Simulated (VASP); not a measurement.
VASP runs on ZnSnO₃ (space group R3c) share one base input (PBEsol GGA, plane waves, VASP's PBE PAW potentials (set 64)) and change the settings named in each case.

### KPOINTS
```
Automatic mesh
0
Gamma
6 6 6
0.5 0.5 0.5
```

**INCAR**
```
SYSTEM = ZnSnO3
PREC = Accurate; ENCUT = 400; LREAL = F
LASPH = T
EDIFF = 1E-6; NELM = 100; ALGO = Normal
LMAXMIX = 4
ISMEAR = 0; SIGMA = 0.01
GGA = PS
ISIF = 2
LWAVE = F; LCHARG = F
```

### POSCAR
```
ZnSnO3
1
    2.7257430000     1.5737090000     4.8306230000
   -2.7257430000     1.5737090000     4.8306230000
    0.0000000000    -3.1474180000     4.8306230000
Zn Sn O
2 2 6
Direct
  0.2840700000   0.2840700000   0.2840700000
  0.7840700000   0.7840700000   0.7840700000
  0.0018400000   0.0018400000   0.0018400000
  0.5018400000   0.5018400000   0.5018400000
  0.8927700000   0.2128100000   0.6071000000
  0.6071000000   0.8927700000   0.2128100000
  0.2128100000   0.6071000000   0.8927700000
  0.1071000000   0.7128100000   0.3927700000
  0.7128100000   0.3927700000   0.1071000000
  0.3927700000   0.1071000000   0.7128100000
```

POTCAR, in this order: Zn Sn_d O (PBE.64 set). Program: vasp_std.

| change | E(σ→0) (eV/atom) | pressure (GPa) | gap on the mesh (eV) |
|---|---|---|---|
| base run | -5.8354 | -19.30 | 0.90 |
| KPOINTS 3×3×3 Γ-centred mesh | -5.8336 | -19.39 | 0.61 |
| KPOINTS 3×3×3 Γ-centred mesh shifted by (0.5, 0.5, 0.5) | … | … | … |
| KPOINTS 4×4×4 Γ-centred mesh | -5.8353 | -19.31 | 0.61 |
| KPOINTS 4×4×4 Γ-centred mesh shifted by (0.5, 0.5, 0.5) | -5.8354 | -19.30 | 1.15 |
| KPOINTS 5×5×5 Γ-centred mesh | -5.8352 | -19.32 | 0.61 |
| KPOINTS 5×5×5 Γ-centred mesh shifted by (0.5, 0.5, 0.5) | -5.8353 | -19.31 | 0.99 |
| KPOINTS 6×6×6 Γ-centred mesh | -5.8354 | -19.31 | 0.61 |
| KPOINTS 6×6×6 Γ-centred mesh shifted by (0, 0, 0.5) | -5.8352 | -19.32 | 0.93 |
| LDAU = .TRUE., LDAUJ = 0 0 0, LDAUL = 2 -1 -1, LDAUTYPE = 2, LDAUU = 1.0 0 0 | -5.8253 | -19.73 | 0.96 |
| LDAU = .TRUE., LDAUJ = 0 0 0, LDAUL = 2 -1 -1, LDAUTYPE = 2, LDAUU = 2.0 0 0 | -5.8169 | -20.49 | 1.01 |
| LDAU = .TRUE., LDAUJ = 0 0 0, LDAUL = 2 -1 -1, LDAUTYPE = 2, LDAUU = 3.0 0 0 | -5.8101 | -20.66 | 1.06 |
| LDAU = .TRUE., LDAUJ = 0 0 0, LDAUL = 2 -1 -1, LDAUTYPE = 2, LDAUU = 4.0 0 0 | -5.8051 | -21.17 | 1.09 |

Task: What belongs in the gaps?

Result: 
- KPOINTS 3×3×3 Γ-centred mesh shifted by (0.5, 0.5, 0.5), E(σ→0) (eV/atom): -5.8360
- KPOINTS 3×3×3 Γ-centred mesh shifted by (0.5, 0.5, 0.5), pressure (GPa): -19.22
- KPOINTS 3×3×3 Γ-centred mesh shifted by (0.5, 0.5, 0.5), gap on the mesh (eV): 1.43

Energies of different potentials or functionals have different zeros. At this cut-off the stress carries a Pulay error, which pulls relaxed volumes low. Unless said otherwise, spin-orbit coupling is left out, though it shifts the bands of the heavy elements here.

The structure comes from a computed database's ZnSnO3 entry; how it stands against other phases isn't given here. The cell was not relaxed at this level, and the large negative pressures show that it is strongly stretched, so these gaps aren't those of the relaxed crystal.

The shifted meshes miss Γ and so overstate the gap: without U, every mesh with Γ gives 0.61 eV. The +U rows use the base run's shifted mesh, so their gaps are too wide for the same reason and compare only with the base run's.
